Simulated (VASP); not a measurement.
# LaSb (P2_1/m) in VASP: settings compared

The runs below take LaSb through single point, with r2SCAN, PBE.

Everything below comes from runs of VASP 6.6.1. Logs are shortened: lines on timing, memory, paths and dates and some standing lists are left out, and cuts for length are marked.

## 1. The cell of the first run

It takes space group P2_1/m (No. 11, monoclinic). The conventional cell has a = 5.442 Å, b = 6.501 Å, c = 5.557 Å, α = 90.00°, β = 117.95°, γ = 90.00°. Within 4.2 Å of La (site symmetry m) lie 5 Sb at 3.21 to 3.25 Å. Sb (site symmetry m) has 5 La at 3.21 to 3.25 Å within 4.2 Å.

## 2. Single point, r2SCAN (shear xy strain +4.7%)

Contents of POSCAR:

```
LaSb
1.0
    5.5550743706      0.1313775089      0.0000000000
   -2.6637609251      4.7451467704      0.0000000000
    0.0000000000      0.0000000000      6.5014741824
La Sb
2 2
Direct
    0.3274624486      0.6670977591     -0.0625000000
    0.6725375514      0.3329022409      0.4375000000
    0.3264070817      0.6671075857      0.4375000000
    0.6735929183      0.3328924143      0.9375000000
```

Contents of INCAR.step1:

```
SYSTEM = LaSb
  PREC = Accurate
  ENCUT = 520
  ISMEAR = -1
  SIGMA = 0.02
  LREAL = .False.
  LASPH = .True.
  NELM = 100
  NBANDS = 24
  GGA = PE
  ALGO = Normal
  EDIFF = 1E-4
  LWAVE = .True.
  LCHARG = .False.
```

Contents of INCAR.step2:

```
SYSTEM = LaSb
  PREC = Accurate
  ENCUT = 520
  EDIFF = 1E-6
  ISMEAR = -1
  SIGMA = 0.02
  LREAL = .False.
  LASPH = .True.
  NELM = 100
  ALGO = Normal
  ISIF = 2
  LWAVE = .False.
  LCHARG = .False.
  METAGGA = R2SCAN
  LMIXTAU = .True.
  NBANDS = 24
  ISTART = 1
```

Contents of KPOINTS:

```
Automatic mesh
0
Gamma
  6 6 4
  0 0 0
```

Potentials or basis: VASP PAW PBE potentials, release 64 (La, Sb).

Run with:

```bash
> cat potpaw_PBE.64/La/POTCAR potpaw_PBE.64/Sb/POTCAR > POTCAR
> cp INCAR.step1 INCAR
> mpirun -np 1 vasp_std > vasp.out
> cp INCAR.step2 INCAR
> mpirun -np 1 vasp_std > vasp.out
```

OUTCAR:

```text
SYSTEM = LaSb
   PREC = Accurate
   ENCUT = 520
   EDIFF = 1E-6
   ISMEAR = -1
   LREAL = .False.
   LASPH = .True.
   NELM = 100
   ISIF = 2
   METAGGA = R2SCAN
   ISTART = 1

 ion  position               nearest neighbor table
   1  0.327  0.667  0.938-   4 3.21   4 3.21   4 3.21   3 3.25   3 3.25
   2  0.673  0.333  0.438-   3 3.21   3 3.21   3 3.21   4 3.25   4 3.25
   3  0.326  0.667  0.438-   2 3.21   2 3.21   2 3.21   1 3.25   1 3.25
   4  0.674  0.333  0.938-   1 3.21   1 3.21   1 3.21   2 3.25   2 3.25

  Warning from LATTYP: Monoclinic adjustment (A1->A3, A2->A1, A3->A2)!
  LATTYP: Found a simple monoclinic cell.
 ALAT       =     5.4416946018
 B/A-ratio  =     1.1947517562
 C/A-ratio  =     1.0211208271
 COS(beta)  =    -0.4687556218

  Lattice vectors:

 A1 = (  -2.6637609251,   4.7451467704,   0.0000000000)
 A2 = (   0.0000000000,   0.0000000000,   6.5014741824)
 A3 = (   5.5550743706,   0.1313775089,   0.0000000000)

Analysis of symmetry for initial positions (statically):
=====================================================================
 Subroutine PRICEL returns:
 Original cell was already a primitive cell.

 Routine SETGRP: Setting up the symmetry group for a
 simple monoclinic supercell.

 Subroutine GETGRP returns: Found  4 space group operations
 (whereof  1 operations were pure point group operations)
 out of a pool of  4 trial point group operations.

The static configuration has the point symmetry C_1 .
 The point group associated with its full space group is C_2h.

Analysis of symmetry for dynamics (positions and initial velocities):
=====================================================================
 Subroutine PRICEL returns:
 Original cell was already a primitive cell.

 Routine SETGRP: Setting up the symmetry group for a
 simple monoclinic supercell.

 Subroutine GETGRP returns: Found  4 space group operations
 (whereof  1 operations were pure point group operations)
 out of a pool of  4 trial point group operations.

The dynamic configuration has the point symmetry C_1 .
 The point group associated with its full space group is C_2h.

 Subroutine INISYM returns: Found  4 space group operations
 (whereof  1 operations are pure point group operations),
 and found     1 'primitive' translations

----------------------------------------------------------------------------------------

                                     Primitive cell

  volume of cell :     173.6518

  direct lattice vectors                    reciprocal lattice vectors
     5.555074371  0.131377509  0.000000000     0.177656966  0.099730463  0.000000000
    -2.663760925  4.745146770  0.000000000    -0.004918737  0.207980429  0.000000000
     0.000000000  0.000000000  6.501474182     0.000000000  0.000000000  0.153811270

  length of vectors
     5.556627692  5.441694602  6.501474182     0.203735522  0.208038585  0.153811270

  position of ions in fractional coordinates (direct lattice)
     0.327462449  0.667097759  0.937500000
     0.672537551  0.332902241  0.437500000
     0.326407082  0.667107586  0.437500000
     0.673592918  0.332892414  0.937500000

  ion indices of the primitive-cell ions
   primitive index   ion index
                 1           1
                 2           2
                 3           3
                 4           4

----------------------------------------------------------------------------------------

 KPOINTS: Automatic mesh

Automatic generation of k-mesh.
 Grid dimensions read from file:
 generate k-points for:    6    6    4

 Generating k-lattice:

  Cartesian coordinates                     Fractional coordinates (reciprocal lattice)
     0.029609494  0.016621744  0.000000000     0.166666667  0.000000000  0.000000000
    -0.000819790  0.034663405  0.000000000     0.000000000  0.166666667  0.000000000
     0.000000000  0.000000000  0.038452817     0.000000000  0.000000000  0.250000000

  Length of vectors
     0.033955920  0.034673097  0.038452817

  Shift w.r.t. Gamma in fractional coordinates (k-lattice)
     0.000000000  0.000000000  0.000000000

 Subroutine IBZKPT returns following result:
 ===========================================

 Found     60 irreducible k-points:

 Following reciprocal coordinates:
            Coordinates               Weight
  0.000000  0.000000  0.000000      1.000000
  0.166667  0.000000  0.000000      2.000000
  0.333333  0.000000  0.000000      2.000000
  0.500000  0.000000  0.000000      1.000000
 -0.000000  0.166667  0.000000      2.000000
  0.166667  0.166667  0.000000      2.000000
[... 16 lines left out ...]
  0.333333  0.000000  0.250000      4.000000
  0.500000  0.000000  0.250000      2.000000
 [... further k-points ...]
   k-points           NKPTS =     60   k-points in BZ     NKDIM =     60   number of bands    NBANDS=     24
   number of dos      NEDOS =    301   number of ions     NIONS =      4
   total plane-waves  NPLWV =  80640
   dimension x,y,z NGX =    42 NGY =   40 NGZ =   48
   dimension x,y,z NGXF=    84 NGYF=   80 NGZF=   96
   ions per type =               2   2
   NGX,Y,Z   is equivalent  to a cutoff of  12.57, 12.22, 12.27 a.u.
   NGXF,Y,Z  is equivalent  to a cutoff of  25.13, 24.44, 24.55 a.u.
 SYSTEM =  LaSb
   PREC   = accura    normal or accurate (medium, high low for compatibility)
   ISTART =      1    job   : 0-new  1-cont  2-samecut
   ICHARG =      0    charge: 1-file 2-atom 10-const
   ISPIN  =      1    spin polarized calculation?
   LNONCOLLINEAR =      F non collinear calculations
   LSORBIT =      F    spin-orbit coupling
   LASPH  =      T    aspherical Exc in radial PAW
   ENCUT  =  520.0 eV  38.22 Ry    6.18 a.u.  10.33 10.12 12.09*2*pi/ulx,y,z
   NELM   =    100;   NELMIN=  2; NELMDL=  0     # of ELM steps
   EDIFF  = 0.1E-05   stopping-criterion for ELM
   LREAL  =      F    real-space projection
   EDIFFG = 0.1E-04   stopping-criterion for IOM
   NSW    =      0    number of steps for IOM
   IBRION =     -1    ionic relax: 0-MD 1-quasi-New 2-CG
   NFREE  =      0    steps in history (QN), initial steepest desc. (CG)
   ISIF   =      2    stress and relaxation
   ISYM   =      2    0-nonsym 1-usesym 2-fastsym
   POTIM  = 0.5000    time-step for ionic-motion
   TEBEG  =    0.0;   TEEND  =   0.0 temperature during run
   PSTRESS=    0.0 pullay stress
   NELECT =      32.0000    total number of electrons
   NUPDOWN=      -1.0000    fix difference up-down
   EMIN   =  10.00;   EMAX   =-10.00  energy-range for DOS
   EFERMI =   0.00;   METHOD = LEGACY
   ISMEAR =    -1;   SIGMA  =   0.02  broadening in eV -4-tet -1-fermi 0-gaus
   EFERMI_NEDOS =   21; number of points for ismear=-14 and -15
   IALGO  =     38    algorithm
   IMIX   =      4    mixing-type and parameters
     AMIX     =   0.40;   BMIX     =  1.00
     AMIX_MAG =   1.60;   BMIX_MAG =  1.00
  volume/ion in A,a.u.               =      43.41       292.97
  Fermi-wavevector in a.u.,A,eV,Ry     =   0.931605  1.760478 11.808328  0.867888
  Thomas-Fermi vector in A             =   2.058116
   LORBIT       =      0    0 simple, 1 ext, 2 COOP (PROOUT), +10 PAW based schemes
   METAGGA = R2SCAN    functional components
   LHFCALC =     F    Hartree Fock is set to
   AEXX    =    0.0000 exact exchange contribution
   IVDW    =     0    specifies the selected vdW correction
   LEPSILON=     F    determine dielectric tensor
   LRPA    =     F    only Hartree local field effects (RPA)
 non-spin polarized calculation
  energy-cutoff  :      520.00
  volume of cell :      173.65
 maximum number of plane-waves:      4712
 NGX is ok and might be reduce to    42
   NGX = 21   NGY = 21   NGZ = 25

 number of electron      31.9999999 magnetization

 Free energy of the ion-electron system (eV)
  ---------------------------------------------------
  ext. energy  EPLUGINS =         0.00000000
  ---------------------------------------------------
  free energy    TOTEN  =      -115.96988495 eV

  energy without entropy =     -115.96981416  energy(sigma->0) =     -115.96984956

 E-fermi :   4.8024     XC(G=0):  -8.5824

 val. band max:        4.7294334774   @ k =   0.0000   0.0000   0.0000
 cond. band min:       4.8894105288   @ k =   0.3333   0.3333   0.0000
 fundamental gap:      0.1599770514
 Fermi energy:         4.8023559482

 k-point     1 :       0.0000    0.0000    0.0000
  band No.  band energies     occupation
      1     -29.4933      2.00000
      2     -29.4720      2.00000
      3     -12.8304      2.00000
      4     -12.7992      2.00000
      5     -12.7976      2.00000
      6     -12.7273      2.00000
[... 16 lines left out ...]
     23       6.8179      0.00000
     24       6.8491      0.00000

 k-point     2 :       0.1667    0.0000    0.0000
  band No.  band energies     occupation
      1     -29.4918      2.00000
      2     -29.4730      2.00000
      3     -12.8185      2.00000
      4     -12.8097      2.00000
      5     -12.8049      2.00000
      6     -12.7377      2.00000
[... 16 lines left out ...]
     23       6.8157      0.00000
     24       6.8278      0.00000

 k-point     3 :       0.3333    0.0000    0.0000
  band No.  band energies     occupation
      1     -29.4880      2.00000
      2     -29.4756      2.00000
      3     -12.8321      2.00000
      4     -12.8164      2.00000
      5     -12.7882      2.00000
      6     -12.7773      2.00000
[... 16 lines left out ...]
     23       6.8074      0.00000
     24       6.8339      0.00000

 k-point     4 :       0.5000    0.0000    0.0000
  band No.  band energies     occupation
      1     -29.4851      2.00000
      2     -29.4778      2.00000
      3     -12.8421      2.00000
      4     -12.8221      2.00000
      5     -12.7978      2.00000
      6     -12.7645      2.00000
[... 16 lines left out ...]
     23       6.7864      0.00000
     24       6.8356      0.00000

 k-point     5 :      -0.0000    0.1667    0.0000
  band No.  band energies     occupation
      1     -29.4917      2.00000
      2     -29.4729      2.00000
      3     -12.8183      2.00000
      4     -12.8115      2.00000
      5     -12.8049      2.00000
      6     -12.7422      2.00000
[... 16 lines left out ...]
     23       6.8150      0.00000
     24       6.8290      0.00000

 k-point     6 :       0.1667    0.1667    0.0000
  band No.  band energies     occupation
      1     -29.4890      2.00000
      2     -29.4748      2.00000
      3     -12.8231      2.00000
      4     -12.8172      2.00000
      5     -12.7969      2.00000
      6     -12.7673      2.00000
[... 16 lines left out ...]
     23       6.8079      0.00000
     24       6.8218      0.00000
[... 379 lines left out ...]
 k-point    21 :       0.0000    0.0000    0.2500
  band No.  band energies     occupation
      1     -29.4903      2.00000
      2     -29.4752      2.00000
      3     -12.8103      2.00000
      4     -12.7885      2.00000
      5     -12.7855      2.00000
      6     -12.7375      2.00000
[... 16 lines left out ...]
     23       6.8376      0.00000
     24       6.8559      0.00000

 k-point    22 :       0.1667    0.0000    0.2500
  band No.  band energies     occupation
      1     -29.4891      2.00000
      2     -29.4758      2.00000
      3     -12.8419      2.00000
      4     -12.7934      2.00000
      5     -12.7685      2.00000
      6     -12.7577      2.00000
[... 16 lines left out ...]
     23       6.8217      0.00000
     24       6.8334      0.00000

 k-point    23 :       0.3333    0.0000    0.2500
  band No.  band energies     occupation
      1     -29.4863      2.00000
      2     -29.4775      2.00000
      3     -12.8764      2.00000
      4     -12.8277      2.00000
      5     -12.8023      2.00000
      6     -12.7392      2.00000
[... 16 lines left out ...]
     23       6.7880      0.00000
     24       6.8225      0.00000

 k-point    24 :       0.5000    0.0000    0.2500
  band No.  band energies     occupation
      1     -29.4841      2.00000
      2     -29.4790      2.00000
      3     -12.8890      2.00000
      4     -12.8549      2.00000
      5     -12.8070      2.00000
      6     -12.7402      2.00000
[... 16 lines left out ...]
     23       6.7818      0.00000
     24       6.7999      0.00000

 [... further k-points ...]

------------------------ aborting loop because EDIFF is reached ----------------------------------------

  FORCE on cell =-STRESS in cart. coord.  units (eV):
  Direction    XX          YY          ZZ          XY          YZ          ZX
  --------------------------------------------------------------------------------------
  -------------------------------------------------------------------------------------
  Total       -0.1308999     -0.0559430     -0.0876821     -0.0446446      0.0000000      0.0000000
  in kB       -1.2077325     -0.5161510     -0.8089886     -0.4119083      0.0000000      0.0000000
  external PRESSURE =      -0.8442907 kB  Pullay stress =       0.0000000 kB

 VOLUME and BASIS-vectors are now :
 -----------------------------------------------------------------------------
  energy-cutoff  :      520.00
  volume of cell :      173.65
      direct lattice vectors                 reciprocal lattice vectors
     5.555074371  0.131377509  0.000000000     0.177656966  0.099730463  0.000000000
    -2.663760925  4.745146770  0.000000000    -0.004918737  0.207980429  0.000000000
     0.000000000  0.000000000  6.501474182     0.000000000  0.000000000  0.153811270

 POSITION                                       TOTAL-FORCE (eV/Angst)
 -----------------------------------------------------------------------------------
      0.04209      3.20850      6.09513        -0.003801      0.001036      0.000000
      2.84922      1.66803      2.84439         0.003801     -0.001036     -0.000000
      0.03620      3.20841      2.84439         0.000633     -0.000352      0.000000
      2.85511      1.66812      6.09513        -0.000633      0.000352      0.000000
 -----------------------------------------------------------------------------------
    total drift:                                0.000000     -0.000000      0.000000

  FREE ENERGIE OF THE ION-ELECTRON SYSTEM (eV)
  ---------------------------------------------------
  free  energy   TOTEN  =      -115.9698849547 eV

  energy  without entropy=     -115.9698141610  energy(sigma->0) =     -115.96984956
```

Wall time 19 min (1 thread of Intel Xeon Platinum 8259CL at 2.50GHz (Skylake/Cascade Lake), shared host); peak memory 0.49 GiB.

What came out:

- Free energy: -115.9699 eV
- Pressure: -0.1 GPa
- Largest force: 0.004 eV/Å
- Band gap on the k mesh: 0.16 eV (least direct gap 0.56 eV)

Forces on the atoms (eV/Å):
```
La  -0.004  0.001  0.000
La   0.004 -0.001  0.000
Sb   0.001  0.000  0.000
Sb  -0.001  0.000  0.000
```

Caveat: the cell differs from its parent crystal (shear xy strain +4.7%); the PAW data sets were made with another functional, which shifts forces and pressure a little; spin-orbit coupling is left out, which moves the levels of the heavy elements. A k mesh can miss the band edges.

## 3. Single point, PBE (shear xy strain +4.7%)

Contents of INCAR:

```
PREC = Accurate
ENCUT = 520
EDIFF = 1E-6
ISMEAR = -1
SIGMA = 0.02
LREAL = False
LASPH = True
NELM = 100
ALGO = Normal
ISIF = 2
LWAVE = False
LCHARG = False
GGA = PE
NBANDS = 24
```

Contents of KPOINTS:

```
Automatic mesh
0
Gamma
  6 6 4
```

POSCAR is that of step 2.

Potentials or basis: VASP PAW PBE potentials, release 64 (La, Sb).

Run with:

```bash
> cat potpaw_PBE.64/La/POTCAR potpaw_PBE.64/Sb/POTCAR > POTCAR
> mpirun -np 1 vasp_std > vasp.out
```

OUTCAR:

```text
PREC = Accurate
   ENCUT = 520
   EDIFF = 1E-6
   ISMEAR = -1
   LREAL = False
   LASPH = True
   NELM = 100
   ISIF = 2
   GGA = PE

 ion  position               nearest neighbor table
   1  0.327  0.667  0.938-   4 3.21   4 3.21   4 3.21   3 3.25   3 3.25
   2  0.673  0.333  0.438-   3 3.21   3 3.21   3 3.21   4 3.25   4 3.25
   3  0.326  0.667  0.438-   2 3.21   2 3.21   2 3.21   1 3.25   1 3.25
   4  0.674  0.333  0.938-   1 3.21   1 3.21   1 3.21   2 3.25   2 3.25

[... 853 lines left out ...]
  Direction    XX          YY          ZZ          XY          YZ          ZX
  --------------------------------------------------------------------------------------
  -------------------------------------------------------------------------------------
  Total       -0.0442900      0.0207495     -0.3617174     -0.0513034      0.0000000      0.0000000
  in kB       -0.4086360      0.1914427     -3.3373417     -0.4733451      0.0000000      0.0000000
  external PRESSURE =      -1.1848450 kB  Pullay stress =       0.0000000 kB

 VOLUME and BASIS-vectors are now :
 -----------------------------------------------------------------------------
  energy-cutoff  :      520.00
  volume of cell :      173.65
      direct lattice vectors                 reciprocal lattice vectors
     5.555074371  0.131377509  0.000000000     0.177656966  0.099730463  0.000000000
    -2.663760925  4.745146770  0.000000000    -0.004918737  0.207980429  0.000000000
     0.000000000  0.000000000  6.501474182     0.000000000  0.000000000  0.153811270

 POSITION                                       TOTAL-FORCE (eV/Angst)
 -----------------------------------------------------------------------------------
      0.04209      3.20850      6.09513        -0.003883      0.000050      0.000000
      2.84922      1.66803      2.84439         0.003883     -0.000050      0.000000
      0.03620      3.20841      2.84439        -0.000778     -0.000603      0.000000
      2.85511      1.66812      6.09513         0.000778      0.000603      0.000000
 -----------------------------------------------------------------------------------
    total drift:                                0.000000     -0.000000      0.000000

  FREE ENERGIE OF THE ION-ELECTRON SYSTEM (eV)
  ---------------------------------------------------
  free  energy   TOTEN  =       -22.1615202534 eV

  energy  without entropy=      -22.1610198204  energy(sigma->0) =      -22.16127004
```

Run time: 5 min. Hardware: 1 thread of Intel Xeon Platinum 8259CL at 2.50GHz (Skylake/Cascade Lake), shared host; peak memory 0.44 GiB.

What came out:

| Property | Result |
| --- | --- |
| Free energy | -22.1615 eV |
| Pressure | -0.1 GPa |
| Largest force | 0.004 eV/Å |
| Band gap on the k mesh | zero (bands 16 and 17 overlap by 0.03 eV) |

Forces in eV/Å, atoms in the order of the input:
```
La  -0.004  0.000  0.000
La   0.004  0.000  0.000
Sb  -0.001 -0.001  0.000
Sb   0.001  0.001  0.000
```

Caveat: the cell differs from its parent crystal (shear xy strain +4.7%); spin-orbit coupling is left out, which moves the levels of the heavy elements.
